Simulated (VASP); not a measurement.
# ZrAs (P4/mmm) in VASP: single point with PBE

Aim: the single point of ZrAs with PBE.

Program: VASP 6.6.1. These are calculated values, not measurements. Logs are shortened: lines on timing, memory, paths and dates and some standing lists are left out, and cuts for length are marked.

## (1) The cell of the first run

The structure is tetragonal, space group P4/mmm (No. 123). Conventional cell: a = 2.961 Å, b = 2.961 Å, c = 5.373 Å, α = 90.00°, β = 90.00°, γ = 90.00°. Zr (site symmetry 4/mmm) has 2 As at 2.69 Å and 4 Zr at 2.96 Å within 3.5 Å. As (site symmetry 4/mmm) has 2 Zr at 2.69 Å and 4 As at 2.96 Å within 3.5 Å.

The cell was generated, and may not be a known phase.

## (2) Single point, PBE, collinear spin

Input file INCAR:

```
  ALGO = Normal
  EDIFF = 1E-6
  ENCUT = 500
  GGA = PE
  GGA_COMPAT = F
  ISIF = 2
  ISMEAR = 0
  ISPIN = 2
  LASPH = T
  LCHARG = F
  LMAXMIX = 4
  LORBIT = 11
  LREAL = F
  LWAVE = F
  MAGMOM = 1 0
  NBANDS = 20
  NELM = 200
  PREC = Accurate
  SIGMA = 0.1
```

Input file KPOINTS:

```
k-points
0
Gamma
  6 6 4
```

Input file POSCAR:

```
ZrAs
1.0
    2.9611523808      0.0000000000      0.0000000000
    0.0000000000      2.9611523808      0.0000000000
    0.0000000000      0.0000000000      5.3734252436
Zr As
1 1
Direct
    0.5000000000      0.5000000000      0.0000000000
    0.5000000000      0.5000000000      0.5000000000
```

Potentials or basis: VASP PAW PBE potentials, release 64 (Zr_sv, As).

The run is started by

```sh
$ cat potpaw_PBE.64/Zr_sv/POTCAR potpaw_PBE.64/As/POTCAR > POTCAR
$ mpirun -np 1 vasp_std > vasp.out
```

OUTCAR:

```text
EDIFF = 1E-6
   ENCUT = 500
   GGA = PE
   ISIF = 2
   ISMEAR = 0
   ISPIN = 2
   LASPH = T
   LORBIT = 11
   LREAL = F
   NELM = 200
   PREC = Accurate

 ion  position               nearest neighbor table
   1  0.500  0.500  0.000-   2 2.69   2 2.69
   2  0.500  0.500  0.500-   1 2.69   1 2.69

  LATTYP: Found a simple tetragonal cell.
 ALAT       =     2.9611523808
 C/A-ratio  =     1.8146398944

  Lattice vectors:

 A1 = (   2.9611523808,   0.0000000000,   0.0000000000)
 A2 = (   0.0000000000,   2.9611523808,   0.0000000000)
 A3 = (   0.0000000000,   0.0000000000,   5.3734252436)

Analysis of symmetry for initial positions (statically):
=====================================================================
 Subroutine PRICEL returns:
 Original cell was already a primitive cell.

 Routine SETGRP: Setting up the symmetry group for a
 simple tetragonal supercell.

 Subroutine GETGRP returns: Found 16 space group operations
 (whereof 16 operations were pure point group operations)
 out of a pool of 16 trial point group operations.

The static configuration has the point symmetry D_4h.

Analysis of symmetry for dynamics (positions and initial velocities):
=====================================================================
 Subroutine PRICEL returns:
 Original cell was already a primitive cell.

 Routine SETGRP: Setting up the symmetry group for a
 simple tetragonal supercell.

 Subroutine GETGRP returns: Found 16 space group operations
 (whereof 16 operations were pure point group operations)
 out of a pool of 16 trial point group operations.

The dynamic configuration has the point symmetry D_4h.

Analysis of structural, dynamic, and magnetic symmetry:
=====================================================================
 Subroutine PRICEL returns:
 Original cell was already a primitive cell.

 Routine SETGRP: Setting up the symmetry group for a
 simple tetragonal supercell.

 Subroutine GETGRP returns: Found 16 space group operations
 (whereof 16 operations were pure point group operations)
 out of a pool of 16 trial point group operations.

The overall configuration has the point symmetry D_4h.

 Subroutine INISYM returns: Found 16 space group operations
 (whereof 16 operations are pure point group operations),
 and found     1 'primitive' translations

[... 105 lines left out ...]
   NELECT =      17.0000    total number of electrons
   NUPDOWN=      -1.0000    fix difference up-down
   EMIN   =  10.00;   EMAX   =-10.00  energy-range for DOS
   EFERMI =   0.00;   METHOD = LEGACY
   ISMEAR =     0;   SIGMA  =   0.10  broadening in eV -4-tet -1-fermi 0-gaus
   EFERMI_NEDOS =   21; number of points for ismear=-14 and -15
   IALGO  =     38    algorithm
   IMIX   =      4    mixing-type and parameters
     AMIX     =   0.40;   BMIX     =  1.00
     AMIX_MAG =   1.60;   BMIX_MAG =  1.00
  volume/ion in A,a.u.               =      23.56       158.98
  Fermi-wavevector in a.u.,A,eV,Ry     =   1.165468  2.202415 18.480996  1.358315
  Thomas-Fermi vector in A             =   2.301993
   LORBIT       =     11    0 simple, 1 ext, 2 COOP (PROOUT), +10 PAW based schemes
   GGA     = PE    functional components
   LHFCALC =     F    Hartree Fock is set to
   AEXX    =    0.0000 exact exchange contribution
   IVDW    =     0    specifies the selected vdW correction
   LEPSILON=     F    determine dielectric tensor
   LRPA    =     F    only Hartree local field effects (RPA)
 spin polarized calculation
 Gauss-broadening in eV      SIGMA  =   0.10
  energy-cutoff  :      500.00
  volume of cell :       47.12
 maximum number of plane-waves:      1215
 NGX is ok and might be reduce to    24
   NGX = 11   NGY = 11   NGZ = 19

 number of electron      17.0000000 magnetization       0.0014497

 Free energy of the ion-electron system (eV)
  ---------------------------------------------------
  ext. energy  EPLUGINS =         0.00000000
  ---------------------------------------------------
  free energy    TOTEN  =       -12.78319476 eV

  energy without entropy =      -12.77191214  energy(sigma->0) =      -12.77755345

 E-fermi :   6.6287     XC(G=0): -10.3097

 val. band max:        6.6081526817   @ k =   0.3333   0.0000   0.0000
 cond. band min:       6.6428143797   @ k =   0.5000   0.1667   0.2500
 fundamental gap:      0.0346616980
 Fermi energy:         6.6286847079

 spin component 1

 k-point     1 :       0.0000    0.0000    0.0000
  band No.  band energies     occupation
      1     -42.2967      1.00000
      2     -20.4825      1.00000
      3     -19.7791      1.00000
      4     -19.7791      1.00000
      5      -6.1477      1.00000
      6       3.1446      1.00000
[... 541 lines left out ...]
     19      19.2170      0.00000
     20      19.9319      0.00000

 [... further k-points ...]

 spin component 2

 k-point     1 :       0.0000    0.0000    0.0000
  band No.  band energies     occupation
      1     -42.2961      1.00000
      2     -20.4820      1.00000
      3     -19.7784      1.00000
      4     -19.7784      1.00000
      5      -6.1477      1.00000
      6       3.1448      1.00000
[... 541 lines left out ...]
     19      19.2171      0.00000
     20      19.9320      0.00000

 [... further k-points ...]
[... 5 lines left out ...]
  --------------------------------------------------------------------------------------
  -------------------------------------------------------------------------------------
  Total        0.0151733      0.0151733      0.0426261      0.0000000     -0.0000000      0.0000000
  in kB        0.5159630      0.5159630      1.4494836      0.0000000     -0.0000000      0.0000000
  external PRESSURE =       0.8271365 kB  Pullay stress =       0.0000000 kB

 VOLUME and BASIS-vectors are now :
 -----------------------------------------------------------------------------
  energy-cutoff  :      500.00
  volume of cell :       47.12
      direct lattice vectors                 reciprocal lattice vectors
     2.961152381  0.000000000  0.000000000     0.337706363  0.000000000  0.000000000
     0.000000000  2.961152381  0.000000000     0.000000000  0.337706363  0.000000000
     0.000000000  0.000000000  5.373425244     0.000000000  0.000000000  0.186101035

 POSITION                                       TOTAL-FORCE (eV/Angst)
 -----------------------------------------------------------------------------------
      1.48058      1.48058      0.00000         0.000000      0.000000      0.000000
      1.48058      1.48058      2.68671         0.000000      0.000000      0.000000
 -----------------------------------------------------------------------------------
    total drift:                                0.000000     -0.000000     -0.000000

  FREE ENERGIE OF THE ION-ELECTRON SYSTEM (eV)
  ---------------------------------------------------
  free  energy   TOTEN  =       -12.7831947597 eV

  energy  without entropy=      -12.7719121368  energy(sigma->0) =      -12.77755345

 total charge

# of ion       s       p       d       tot
------------------------------------------
    1        2.218   5.946   1.737   9.901
    2        1.289   1.376   0.033   2.699
--------------------------------------------------
tot          3.507   7.322   1.770  12.600

 magnetization (x)

# of ion       s       p       d       tot
------------------------------------------
    1        0.000   0.000   0.001   0.001
    2        0.000  -0.000   0.000  -0.000
--------------------------------------------------
tot          0.000  -0.000   0.001   0.001
```

Wall time 34 s (1 thread of Intel Xeon (Emerald Rapids), shared host); peak memory 0.19 GiB.

Results:

```
Free energy                                           : -12.7832 eV
Pressure                                              : 0.1 GPa
Net moment                                            : 0.00 μB per cell
Valence electrons inside the program's atomic spheres : Zr 9.90; As 2.70
```

Stress tensor (GPa, compression positive):
```
0.05 0.00 0.00
0.00 0.05 0.00
0.00 0.00 0.14
```

Levels at points of the mesh, in eV from the Fermi level:
Spin up:
```
           k point  band 6  band 7  band 8  band 9  band 10  band 11
(0.00, 0.00, 0.00)   -3.48   -3.14   -1.42    2.03     3.18     3.18
(0.50, 0.00, 0.00)   -5.00   -1.59   -1.33   -1.05     2.49     2.99
(0.50, 0.50, 0.00)   -3.04   -3.04   -2.44   -0.25    -0.25     0.51
(0.00, 0.00, 0.50)   -5.63   -2.54   -1.40    1.91     1.91     4.60
(0.50, 0.00, 0.50)   -5.43   -3.59   -0.98    0.72     0.99     2.51
(0.50, 0.50, 0.50)   -3.60   -3.60   -2.35   -2.14     1.68     1.68
```
Spin down:
```
           k point  band 4  band 5  band 6  band 7  band 8  band 9  band 10  band 11  band 12  band 13
(0.00, 0.00, 0.00)  -26.41  -12.78   -3.48   -3.14   -1.41    2.03     3.18     3.18     3.23     3.23
(0.50, 0.00, 0.00)  -26.32  -10.71   -5.00   -1.59   -1.33   -1.05     2.50     2.99     3.11     3.75
(0.50, 0.50, 0.00)  -26.87   -8.66   -3.04   -3.04   -2.44   -0.25    -0.25     0.51     3.90     4.43
(0.00, 0.00, 0.50)  -26.41  -12.39   -5.63   -2.53   -1.40    1.91     1.91     4.60     5.18     5.22
(0.50, 0.00, 0.50)  -26.32  -10.29   -5.43   -3.59   -0.98    0.72     1.00     2.51     2.88     6.09
(0.50, 0.50, 0.50)  -26.87   -8.16   -3.60   -3.60   -2.35   -2.14     1.68     1.68     3.38     4.90
```
